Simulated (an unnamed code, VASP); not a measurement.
# Cross-check of HfS2 between VASP and the unnamed code, part 2 of 2

Wanted: the spread between two codes on one cell, functional and k mesh. The cell is taken from a series of runs on this material, whose earlier steps may have relaxed, scaled, displaced or heated it; both programs get it as it stands.

VASP 6.6.1 and the unnamed code.

So far: Set-up; VASP: zone-centre phonons, PBE, pair 1.

## 3. The unnamed code: zone-centre phonons, PBE, pair 1

Level of this step: the unnamed code beside VASP: Kohn-Sham DFT, plane waves, PBE (unnamed code).

The unnamed code runs on its PAW soft_1 files.

The same cell, functional and mesh now go to the unnamed code, which takes its cutoff from its data sets.

input.yaml reads:

```yaml
crystal:
  lattice:
    - [3.6519282786, 0.0, 0.0]
    - [-1.8259641393, 3.0994094089, 0.0]
    - [0.0, 0.0, 29.504]
  atoms:
    - { symbol: Hf, position: [0.0, 0.0, 0.3389370933] }
    - { symbol: S, position: [0.3348953733, 0.6697907466, 0.3885168523] }
    - { symbol: S, position: [0.6651046267, 0.3302092534, 0.2893573343] }
  periodic: [true, true, false]
kpoints:
  mp_grid: { grid: [9, 9, 1] }
hamiltonian:
  xc: pbe
  pseudopotentials: { kind: paw, paw: { folder: soft_1 } }
scf:
  occupations: { method: fixed }
output:
  eigenvalues: true
phonons:
  method: dfpt
```

On the command line:

```bash
dft run input.yaml --threads 4 --pin off --max-ram 16384MiB --backend cpu --events-out ev --progress --plain --runs-dir out
```

Numbers of over 12 decimals in the logs are rounded to 6 here.

The program printed:

```text
Warning: crystal.symmetry: narrowed to the stabiliser of the run's FFT grids — unitary ops 4 → 2. A phonons.method: dfpt run fills in the rows of the dynamical matrix that it does not solve by its symmetry operations, which is exact only for operations that map its FFT grids onto themselves: filled in by any other, the frequencies could depend on the order in which like atoms are typed, or, by more than the grids' own error, on where the crystal sits among the grids' points. Excluded: 2 operations. The run can therefore solve more perturbations, solve them on more k-points, or both, and cost more. [rest of the remark cut]
Engine: dft, aarch64-unknown-linux-gnu
Pseudopotentials: kind: paw
Pseudopotential: Hf, paw, valence charge 26, recommended cutoff 420 eV (normal), soft_1/Hf.paw
Pseudopotential: S, paw, valence charge 6, recommended cutoff 420 eV (normal), soft_1/S.paw
Functional definition: PBE
  parameter kappa = 0.804
  parameter beta = 0.066725
  exchange = pbe_x(kappa = kappa, mu = beta*pi^2/3)
  correlation = pbe_c(beta = beta)
Crystal: 3 atoms, lattice volume = 333.950 Å³
Basis set: ecut = 420 eV, 6415 PW (Γ), exchange–correlation on 50×50×400 points (8 copies of the dense FFT grid, shifted against one another)
Bands: 23, of which v1, the nominal top of the filled ones, is band 19 counted from 1 (18 counted from 0)
Symmetry: 4 space group operations
k-points: 25 of 81 (irreducible under 2 space group operations, time reversal used)
Non-local potential: Hf, projectors of the file, l = 0: 3, l = 1: 2, l = 2: 2, l = 3: 3
Non-local potential: S, projectors of the file, l = 0: 2, l = 1: 2, l = 2: 1
PAW form: soft (Blöchl's): semilocal exchange-correlation on the pseudo side does not see the compensation charge
PAW one-centre angular grid: Hf, 590 points (default); XC on 64 Gauss nodes
PAW one-centre angular grid: S, 110 points (default); XC on 64 Gauss nodes
Initial density: superposition of atomic densities (neutral atoms: chi_scale 0, normalization atom)
Initial wavefunctions: pseudopotential atomic-orbital guess
Functional: x = pbe(κ = 0.804, μ = 0.219515), c = pbe(β = 0.066725)
SCF iter   1: F=—  HF=-17531.928284 eV  |F-HF|=—  |Δ(HF+E_count)|=         —  Δρ=2.37e-2  dr2=3.02e0  ethr=3.10e-3  ⟨swp⟩=7.3  Hψ=3263  notcnv=0  defer=41
preconditioner: auto → none  [insulator: Δε(μ)=2.101 eV  Ē_g=11.540 eV  n_scr=16 (ndim 8)  ℏωp=11.1 eV  f_vac=0.772  ε∞_Penn≈1.9]
SCF iter   2: F=—  HF=-17531.257556 eV  |F-HF|=—  |Δ(HF+E_count)|=   6.71e-1  Δρ=1.27e-2  dr2=1.11e0  ethr=3.10e-3  ⟨swp⟩=4.4  Hψ=1656  notcnv=0  defer=44
SCF iter   3: F=—  HF=-17531.081892 eV  |F-HF|=—  |Δ(HF+E_count)|=   1.76e-1  Δρ=6.43e-3  dr2=2.82e-1  ethr=2.91e-3  ⟨swp⟩=4.5  Hψ=1376  notcnv=0  defer=48
SCF iter   4: F=—  HF=-17531.035393 eV  |F-HF|=—  |Δ(HF+E_count)|=   4.65e-2  Δρ=3.25e-3  dr2=3.03e-2  ethr=7.43e-4  ⟨swp⟩=3.4  Hψ=1120  notcnv=0  defer=49
SCF iter   5: F=—  HF=-17531.036779 eV  |F-HF|=—  |Δ(HF+E_count)|=   1.39e-3  Δρ=8.45e-4  dr2=1.39e-3  ethr=7.98e-5  ⟨swp⟩=3.9  Hψ=1349  notcnv=0  defer=50
SCF iter   6: F=—  HF=-17531.036303 eV  |F-HF|=—  |Δ(HF+E_count)|=   4.76e-4  Δρ=2.42e-4  dr2=3.32e-4  ethr=3.66e-6  ⟨swp⟩=3.0  Hψ=1367  notcnv=0  defer=50
SCF iter   7: F=—  HF=-17531.036240 eV  |F-HF|=—  |Δ(HF+E_count)|=   6.28e-5  Δρ=4.02e-5  dr2=4.00e-6  ethr=8.74e-7  ⟨swp⟩=3.3  Hψ=1187  notcnv=0  defer=50
SCF iter   8: F=—  HF=-17531.036246 eV  |F-HF|=—  |Δ(HF+E_count)|=   5.67e-6  Δρ=9.89e-6  dr2=1.86e-7  ethr=1.05e-8  ⟨swp⟩=3.5  Hψ=1421  notcnv=0  defer=50
SCF iter   9: F=—  HF=-17531.036212 eV  |F-HF|=—  |Δ(HF+E_count)|=   3.35e-5  Δρ=3.54e-6  dr2=1.46e-7  ethr=4.88e-10  ⟨swp⟩=3.4  Hψ=1377  notcnv=0  defer=50
SCF iter  10: F=—  HF=-17531.036212 eV  |F-HF|=—  |Δ(HF+E_count)|=   3.06e-8  Δρ=8.07e-7  dr2=5.73e-9  ethr=3.85e-10  ⟨swp⟩=2.4  Hψ=770  notcnv=0  defer=50
SCF iter  11: F=—  HF=-17531.036212 eV  |F-HF|=—  |Δ(HF+E_count)|=  2.07e-10  Δρ=2.31e-7  dr2=1.78e-10  ethr=1.51e-11  ⟨swp⟩=3.5  Hψ=1329  notcnv=0  defer=50
SCF iter  12: F=-17531.036212 eV  HF=-17531.036212 eV  |F-HF|=1.06e-10  |Δ(HF+E_count)|=  2.18e-11  Δρ=1.03e-7  dr2=3.08e-11  ethr=1.00e-12  ⟨swp⟩=21.4  Hψ=6512  notcnv=0
SCF 1 converged in 12 iterations: F = -17531.036212 eV  dr2 = 3.08e-11
  greatest PAW one-centre occupation: 0.999 electrons in one spin orbital (limit 2), on the Hf atom at site 0 (counted from 0), in its partial waves of l = 0
DFPT response loops at Γ: preconditioner auto → none (the input reference at scf.mixing.eps_inf says where Resta's filter doesn't serve); β = 0.50; Broyden in place of MSR1
SCF converged after 12 iterations
Free energy (F): -17531.036212 eV
Harris-Foulkes:  -17531.036212 eV  (|F-HF|=1.06e-10)
Internal energy: -17531.036212 eV  (E = F + TS)
E sigma→0 (E₀):  -17531.036212 eV
Fermi energy:    -6.269923 eV
--- Per-component energies (eV) ---
  E_band       = -789.768679
  E_kinetic    = 615.801646
  E_local      = -80046.034407  (includes V_loc(G=0)·N_el)
  E_nonlocal   = 130.020084
  E_hartree    = 39504.265040
  E_xc         = -443.731236
  E_vxc        = -419.308006  (∫ρ·V_xc dr)
  E_paw        = -8914.774110  (= ΣΔE_a)
  E_vpaw       = -78.777854  (= ΣTr[D̂ρ^β])
  E_aug_tail   = 0.000081  (compensation charges beyond the density's cutoff)
  E_ewald      = 31623.416691
  E_smearing   = -0.000000  (= −TS)
  E_closure    = -0.000000  (closes the sum)
  Σ components = -17531.036212   (vs F -17531.036212, Δ=0.00e0)
--- Band table (eV; the first three rows and the last of 25) ---
  k-point 0: bands = [... 15 lower, -8.8577, -7.2736, -6.3809, -6.2699, -4.3589, -4.1900, -3.5994, -1.0370]
  k-point 1: bands = [... 15 lower, -8.9149, -7.1042, -6.9889, -6.7254, -4.2351, -3.9281, -3.3380, -1.2490]
  k-point 2: bands = [... 15 lower, -8.7802, -8.4679, -7.2287, -6.8469, -4.5770, -3.1996, -2.8502, -1.3896]
  k-point 24: bands = [... 15 lower, -8.9030, -8.6392, -8.3429, -7.3506, -3.7800, -3.4125, -2.2145, -1.1354]
--- Phonons (Γ-DFPT): 9 representative perturbations + reference, on 25 of 81 k-points (Σ response iterations 40) ---
  ASR residual: 4.471e-5 → 0.000e0 eV/Å²; symmetrization residual: 2.660e-6 eV/Å²
  The last average, over the group as it would stand without the narrowing to the FFT grids, took up to 7.639e-7 eV/Å² of the zone centre's force constants
  ASR residual per site (eV/Å²): 1.92e-5 4.17e-5 4.47e-5
  Γ frequencies (cm⁻¹): 0.00 0.00 0.00 140.96 144.87 249.19 251.66 319.78 320.09
  non-analytic LO–TO correction: not included (Born effective charges unavailable; polar crystals: no LO–TO splitting at Γ)
```

The job ended after 56 s (4 threads of Arm Neoverse V2, shared host; peak memory 1.1 GiB).

## 4. Side by side

Known differences besides the potentials themselves: fixed occupations in the unnamed code, narrow Gaussian smearing in VASP; the unnamed code cuts the interaction across the vacuum, VASP repeats the sheet without a dipole correction; the data sets hold 38 valence electrons in the unnamed code (on its PAW soft_1 files) and 22 in VASP; the cutoff is 420 eV in the unnamed code and 500 eV in VASP. Total energies have different zeros and are not compared.

The two programs side by side:

```csv
quantity,unnamed code,VASP,difference
optical mode 1 (cm⁻¹),141.0,138.4,+1.85 %
optical mode 2 (cm⁻¹),144.9,142.8,+1.48 %
optical mode 3 (cm⁻¹),249.2,248.3,+0.34 %
optical mode 4 (cm⁻¹),251.7,250.6,+0.41 %
optical mode 5 (cm⁻¹),319.8,319.6,+0.07 %
optical mode 6 (cm⁻¹),320.1,319.8,+0.08 %
```

Modes are paired by rising frequency, not by their patterns, so a pair may set unlike modes beside each other; they are those without the splitting of longitudinal modes. Where the cell holds vacuum, a pressure given here is an average over it and none of the material.

## 5. The unnamed code: zone-centre phonons, PBE, pair 2

Second derivatives magnify differences that forces hide, and they need a tight electronic threshold.

The cell is taken from a series of runs on this material, whose earlier steps may have relaxed, scaled, displaced or heated it; both programs get it as it stands.

input.yaml, the sections that differ from step 3:

```yaml
crystal:
  lattice:
    - [3.6154089958, 0.0, 0.0]
    - [-1.8077044979, 3.1626626621, 0.0]
    - [0.0, 0.0, 29.504]
  atoms:
    - { symbol: Hf, position: [0.0, 0.0, 0.3389370933] }
    - { symbol: S, position: [0.3326118652, 0.6652237303, 0.3882388713] }
    - { symbol: S, position: [0.6673881348, 0.3347762697, 0.2896353153] }
  periodic: [true, true, false]
# kpoints, hamiltonian, scf, output, phonons: as in step 3
```

The program printed:

```text
[...]
Crystal: 3 atoms, lattice volume = 337.358 Å³
Basis set: ecut = 420 eV, 6487 PW (Γ), exchange–correlation on 50×50×400 points (8 copies of the dense FFT grid, shifted against one another)
Bands: 23, of which v1, the nominal top of the filled ones, is band 19 counted from 1 (18 counted from 0)
Symmetry: 4 space group operations
[...]
k-point 2: bands = [... 15 lower, -8.7166, -8.5217, -7.1222, -6.8695, -4.6379, -3.1694, -2.8103, -1.4736]
  k-point 24: bands = [... 15 lower, -8.8928, -8.5862, -8.4023, -7.3561, -3.8301, -3.4719, -2.1011, -1.2359]
[...]
ASR residual: 1.563e-4 → 0.000e0 eV/Å²; symmetrization residual: 5.954e-6 eV/Å²
[...]
ASR residual per site (eV/Å²): 2.33e-5 1.53e-4 1.56e-4
  Γ frequencies (cm⁻¹): 0.00 0.00 0.00 141.31 143.46 249.61 250.96 316.61 316.96
[...]
[key lines of the parts left out:]
SCF converged after 12 iterations
Free energy (F): -17531.045125 eV
Fermi energy:    -6.338199 eV
```

Run time: 55 s. Hardware: 4 threads of Arm Neoverse V2, shared host; peak memory 1.1 GiB.

## 6. VASP: zone-centre phonons, PBE, pair 2

The same cell, functional and mesh now go to VASP, with its own data sets.

INCAR reads:

```
SYSTEM = HfS2
PREC = Accurate
ENCUT = 500
EDIFF = 1E-08
NELM = 120
ISMEAR = 0
SIGMA = 0.01
LREAL = .FALSE.
ALGO = Normal
GGA = PE
NBANDS = 17
LASPH = .TRUE.
LORBIT = 11
LWAVE = .FALSE.
LCHARG = .FALSE.
ISIF = 2
IBRION = 8
GGA_COMPAT = .FALSE.
EFERMI = MIDGAP
NELMDL = -8
KPAR = 2
```

POSCAR reads:

```
HfS2
1.0
    3.6154089958      0.0000000000      0.0000000000
   -1.8077044979      3.1626626621      0.0000000000
    0.0000000000      0.0000000000     29.5040000000
Hf S
1 2
Direct
    0.0000000000      0.0000000000      0.3389370933
    0.3326118652      0.6652237303      0.3882388713
    0.6673881348      0.3347762697      0.2896353153
```

KPOINTS reads:

```
Automatic mesh
0
Gamma
9 9 1
0 0 0
```

Potentials, in the order of the species: Hf_pv and S (PBE family, release 64).

On the command line:

```bash
mpirun -np 2 vasp_std
```

The program printed:

```text
[... set-up lines as in an earlier step ...]
 entering main loop
       N       E                     dE             d eps       ncg     rms          rms(c)
DAV:   1     0.111657266451E+03    0.11166E+03   -0.88832E+03  1074   0.879E+02
DAV:   2    -0.935857023904E+01   -0.12102E+03   -0.11786E+03  1145   0.168E+02
DAV:   3    -0.245428141291E+02   -0.15184E+02   -0.15133E+02  1176   0.587E+01
DAV:   4    -0.247899910023E+02   -0.24718E+00   -0.24654E+00  1250   0.934E+00
[...]
DAV:  28    -0.229208289012E+02   -0.60757E-07    0.12998E-10   862   0.446E-05    0.685E-05
DAV:  29    -0.229208289297E+02   -0.28492E-07    0.13809E-10   848   0.380E-05    0.428E-05
DAV:  30    -0.229208289318E+02   -0.20714E-08    0.26315E-10   857   0.124E-05
   1 F= -.22920829E+02 E0= -.22920829E+02  d E =0.000000E+00
 Linear response reoptimize wavefunctions to high precision
DAV:   1    -0.229208289349E+02   -0.30818E-08    0.25667E-10   891   0.131E-05
DAV:   2    -0.229208289349E+02   -0.48203E-10    0.25893E-10   769   0.321E-06
 Linear response DOF=           6
 Linear response progress:
[...]
RMM:  14    -0.104123610992E+00   -0.11773E-06    0.50279E-08  1541   0.273E-05    0.193E-05
RMM:  15    -0.104123572273E+00    0.38719E-07    0.46892E-08  1530   0.124E-05    0.268E-06
RMM:  16    -0.104123570380E+00    0.18931E-08    0.77692E-09  1401   0.855E-06    0.151E-06
 first order change of Fermi-energy   0.21803E+00
 force on displaced ion       2 direction 2 :  -0.000  -4.488   0.109
 Linear response progress:
  Degree of freedom:   6/  6
       N       E                     dE             d eps       ncg     rms          rms(c)
RMM:   1    -0.144810991808E+00   -0.14481E+00    0.15470E-02  2099   0.189E+00
RMM:   2    -0.143019146933E+00    0.17918E-02   -0.32197E-03  1438   0.340E-01    0.562E-01
RMM:   3    -0.143025143042E+00   -0.59961E-05   -0.54574E-04  1498   0.105E-01    0.305E-01
RMM:   4    -0.143186841518E+00   -0.16170E-03   -0.16488E-04  1532   0.531E-02    0.535E-02
[...]
RMM:  17    -0.143099768816E+00   -0.25302E-07    0.58173E-08  1632   0.301E-05    0.113E-05
RMM:  18    -0.143099732552E+00    0.36264E-07    0.58907E-08  1620   0.332E-05    0.182E-06
RMM:  19    -0.143099727036E+00    0.55162E-08    0.15768E-08  1477   0.175E-05    0.216E-06
 first order change of Fermi-energy  -0.35290E+00
 force on displaced ion       2 direction 3 :   0.000   0.120 -10.260
 Linear response finished
```

Hardware: 2 MPI ranks of Intel Xeon Platinum 8259CL at 2.50GHz (Skylake/Cascade Lake), shared host.

From OUTCAR (step 6):

```text
  Total        0.3207019     -0.1621562     -0.2173784      0.0000000      0.0020257      0.0000000
  in kB        1.5230739     -0.7701105     -1.0323707      0.0000000      0.0096206      0.0000000
  external PRESSURE =      -0.0931358 kB  Pullay stress =       0.0000000 kB

 POSITION                                       TOTAL-FORCE (eV/Angst)
 -----------------------------------------------------------------------------------
      0.00000      0.00000     10.00000         0.000000      0.000000      0.000000
      0.00000      2.10388     11.45460         0.000000      0.000749     -0.067298
      1.80770      1.05878      8.54540         0.000000     -0.000749      0.067298
 -----------------------------------------------------------------------------------
    total drift:                                0.000000      0.000000      0.000019

[... 1 part as in an earlier step ...]

[... 1 further part left out ...]
```

## 7. Side by side

What differs besides the data sets and the points named for the pairs above, as far as they apply: the data sets hold 38 valence electrons in the unnamed code (on its PAW soft_1 files) and 22 in VASP. Total energies have different zeros and are not compared.

Compared:

```csv
quantity,unnamed code,VASP,difference
optical mode 1 (cm⁻¹),141.3,139.0,+1.63 %
optical mode 2 (cm⁻¹),143.5,141.0,+1.76 %
optical mode 3 (cm⁻¹),249.6,248.6,+0.39 %
optical mode 4 (cm⁻¹),251.0,250.3,+0.26 %
optical mode 5 (cm⁻¹),316.6,316.1,+0.16 %
optical mode 6 (cm⁻¹),317.0,317.1,-0.03 %
```

Modes are paired by rising frequency, not by their patterns, so a pair may set unlike modes beside each other; they are those without the splitting of longitudinal modes. Where the cell holds vacuum, a pressure given here is an average over it and none of the material.

## 8. Results

| Item | Value |
| --- | --- |
| r.m.s. difference of the optical zone-centre modes, each program's sorted by frequency (zone-centre phonons, PBE, pair 1) | 1.5 cm⁻¹ |
| difference in optical mode 1 (zone-centre phonons, PBE, pair 1) | +1.8 % |
| r.m.s. difference of the optical zone-centre modes, each program's sorted by frequency (zone-centre phonons, PBE, pair 2) | 1.5 cm⁻¹ |
| difference in optical mode 2 (zone-centre phonons, PBE, pair 2) | +1.8 % |

In words: The r.m.s. difference of the optical zone-centre modes, each program's sorted by frequency is 1.5 cm⁻¹ (zone-centre phonons, PBE, pair 1). The data sets hold unlike numbers of valence electrons (38 in the unnamed code and 22 in VASP), so part of the differences may come from the potentials. Among the rows given in per cent, the largest difference of the zone-centre phonons, PBE, pair 1 pair is in optical mode 1, +1.8 %. Among the rows given in per cent, the largest difference of the zone-centre phonons, PBE, pair 2 pair is in optical mode 2, +1.8 %. How closely two codes agree says nothing of how well the functional describes the real material.

[Lines on the potential files, build, host, timing and source positions are cut from VASP's logs without a mark.]

[Logs are printed without paths, hosts, clocks, repeated set-up lines and the standing remarks that a program may print on its own settings, such as how far it seeks lower states.]

[Hosts, paths, dates, database ids (printed as entryN), source tags and the programs' standing remarks are cut or masked in the printed files.]

[VASP runs that did not converge can be left out without a line of their own.]
